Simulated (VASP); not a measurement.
Calculation: PBE GGA, VASP's PBE PAW potentials (set 64) (plane waves; VASP).

Input for VASP

KPOINTS:
```
K-points
0
gamma
 6 6 6
0 0 0
```

POSCAR:
```
Fe3N
1
    0.0000000000     2.9466660000     2.9466660000
    2.9466660000     0.0000000000     2.9466660000
    2.9466660000     2.9466660000     0.0000000000
N Fe
1 3
Direct
  0.0000000000   0.0000000000   0.0000000000
  0.5000000000   0.5000000000   0.5000000000
  0.2500000000   0.2500000000   0.2500000000
  0.7500000000   0.7500000000   0.7500000000
```

### INCAR
```
# general
SYSTEM =Fe3N
PREC   =Accurate
ENCUT  =520
LREAL  =.False.
LASPH  =.True.

# electronic loop
EDIFF  =1E-6
NELM   =100
ALGO   =Normal
IMIX   =4
AMIX   =1.0
BMIX   =1.0
LMAXMIX=4

# smearing
ISMEAR =0
SIGMA  =0.05

# functional
GGA    =PE

# spin
ISPIN  =2
MAGMOM =0.0 4.0 4.0 4.0

# ions
ISIF   =2

# output
LWAVE  =.False.
LCHARG =.False.
LORBIT =10
```

POTCAR, in this order: N Fe (PBE.64 set). Program: vasp_std.

Output

OSZICAR:
```
       N       E                     dE             d eps       ncg     rms          rms(c)
DAV:   1     0.191034043386E+03    0.19103E+03   -0.12751E+04  1536   0.146E+03
DAV:   2    -0.144474755926E+02   -0.20548E+03   -0.19379E+03  1544   0.298E+02
DAV:   3    -0.321292328242E+02   -0.17682E+02   -0.15769E+02  2048   0.951E+01
DAV:   4    -0.327919478988E+02   -0.66272E+00   -0.65787E+00  1576   0.195E+01
DAV:   5    -0.328012287222E+02   -0.92808E-02   -0.92790E-02  1744   0.210E+00    0.198E+01
DAV:   6    -0.124261827761E+03   -0.91461E+02   -0.24056E+02  2096   0.290E+02    0.114E+02
DAV:   7    -0.375751502422E+02    0.86687E+02   -0.14390E+02  1848   0.131E+02    0.346E+01
DAV:   8    -0.413574493848E+02   -0.37823E+01   -0.51316E+01  2136   0.117E+02    0.545E+01
DAV:   9    -0.281720135992E+02    0.13185E+02   -0.30940E+01  2320   0.571E+01    0.145E+01
DAV:  10    -0.277659272403E+02    0.40609E+00   -0.29698E+00  1856   0.216E+01    0.477E+00
DAV:  11    -0.280800092597E+02   -0.31408E+00   -0.11436E+00  2040   0.973E+00    0.823E+00
DAV:  12    -0.283680586617E+02   -0.28805E+00   -0.26689E-01  2304   0.821E+00    0.111E+01
DAV:  13    -0.280216210206E+02    0.34644E+00   -0.33254E-01  1984   0.580E+00    0.954E+00
DAV:  14    -0.279229233389E+02    0.98698E-01   -0.21283E-01  2072   0.503E+00    0.394E+00
DAV:  15    -0.279320401329E+02   -0.91168E-02   -0.37344E-02  1944   0.194E+00    0.229E+00
DAV:  16    -0.279422199944E+02   -0.10180E-01   -0.10034E-02  2272   0.129E+00    0.190E+00
DAV:  17    -0.279443691566E+02   -0.21492E-02   -0.36018E-02  2240   0.265E+00    0.115E+00
DAV:  18    -0.279481871350E+02   -0.38180E-02   -0.23270E-02  1808   0.216E+00    0.895E-01
DAV:  19    -0.279516616960E+02   -0.34746E-02   -0.12794E-02  1880   0.139E+00    0.503E-01
DAV:  20    -0.279516160414E+02    0.45655E-04   -0.34154E-03  1728   0.688E-01    0.323E-01
DAV:  21    -0.279528026852E+02   -0.11866E-02   -0.28309E-03  2136   0.734E-01    0.360E-01
DAV:  22    -0.279528962837E+02   -0.93599E-04   -0.52529E-04  2008   0.293E-01    0.285E-01
DAV:  23    -0.279527607030E+02    0.13558E-03   -0.47427E-04  2016   0.318E-01    0.143E-01
DAV:  24    -0.279527784912E+02   -0.17788E-04   -0.52621E-04  1696   0.285E-01    0.500E-02
DAV:  25    -0.279528658515E+02   -0.87360E-04   -0.26364E-04  1584   0.200E-01    0.553E-02
DAV:  26    -0.279529023183E+02   -0.36467E-04   -0.11282E-04  1840   0.129E-01    0.535E-02
DAV:  27    -0.279529132228E+02   -0.10904E-04   -0.36830E-05  1864   0.747E-02    0.292E-02
DAV:  28    -0.279529110709E+02    0.21519E-05   -0.73025E-06  1728   0.322E-02    0.201E-02
DAV:  29    -0.279529137886E+02   -0.27177E-05   -0.40272E-06  1544   0.244E-02    0.128E-02
DAV:  30    -0.279529147796E+02   -0.99099E-06   -0.58100E-06  1600   0.294E-02
   1 F= -.27952915E+02 E0= -.27947000E+02  d E =-.118303E-01  mag=     2.8958
```

**OUTCAR**
```
------------------------ aborting loop because EDIFF is reached ----------------------------------------
  FORCE on cell =-STRESS in cart. coord.  units (eV):
  Direction    XX          YY          ZZ          XY          YZ          ZX
  --------------------------------------------------------------------------------------
  Total       -7.0053637     -7.0053637     -7.0053637      0.0000000     -0.0000000      0.0000000
  in kB     -219.3403523   -219.3403523   -219.3403523      0.0000000     -0.0000000      0.0000000
  external PRESSURE =    -219.3403523 kB  Pullay stress =       0.0000000 kB
  volume of cell :       51.17
      direct lattice vectors                 reciprocal lattice vectors
     0.000000000  2.946666000  2.946666000    -0.169683296  0.169683296  0.169683296
     2.946666000  0.000000000  2.946666000     0.169683296 -0.169683296  0.169683296
     2.946666000  2.946666000  0.000000000     0.169683296  0.169683296 -0.169683296
 POSITION                                       TOTAL-FORCE (eV/Angst)
 -----------------------------------------------------------------------------------
      0.00000      0.00000      0.00000        -0.000000      0.000000     -0.000000
      2.94667      2.94667      2.94667        -0.000000      0.000000     -0.000000
      1.47333      1.47333      1.47333        -0.000000     -0.000000      0.000000
      4.42000      4.42000      4.42000         0.000000      0.000000     -0.000000
 -----------------------------------------------------------------------------------
    total drift:                               -0.000000     -0.000000      0.000000
  FREE ENERGIE OF THE ION-ELECTRON SYSTEM (eV)
  ---------------------------------------------------
  free  energy   TOTEN  =       -27.9529147796 eV

  energy  without entropy=      -27.9410844373  energy(sigma->0) =      -27.94699961

 total charge

# of ion       s       p       d       tot
------------------------------------------
    1        1.351   2.020   0.000   3.371
    2        0.462   0.378   6.132   6.972
    3        0.378   0.327   6.111   6.816
    4        0.378   0.327   6.111   6.816
--------------------------------------------------
tot          2.570   3.052  18.354  23.975

 magnetization (x)

# of ion       s       p       d       tot
------------------------------------------
    1        0.027   0.024   0.000   0.050
    2       -0.070  -0.041  -2.406  -2.517
    3        0.041   0.019   2.610   2.670
    4        0.041   0.019   2.610   2.670
--------------------------------------------------
tot          0.039   0.020   2.814   2.873
```
(Selected blocks of OUTCAR.)

The moments were started parallel, but the run ended ferrimagnetic: the Fe at (0.5, 0.5, 0.5) turned over to -2.52 μB, against 2.67 μB on each of the other two. Other starting orders were not tried in this run, so this need not be the lowest state.

The structure was generated: Fe3N was put into the D03 type (Fm-3m), which need not be its known phase. The cell was not relaxed at this level. The k-mesh is coarse (spacing up to 0.31 per Å, 2π included), so the numbers may not be converged in it. The run is one of a series of settings (AMIX = 1.0, BMIX = 1.0, IMIX = 4 against the base run), some of them coarse on purpose.
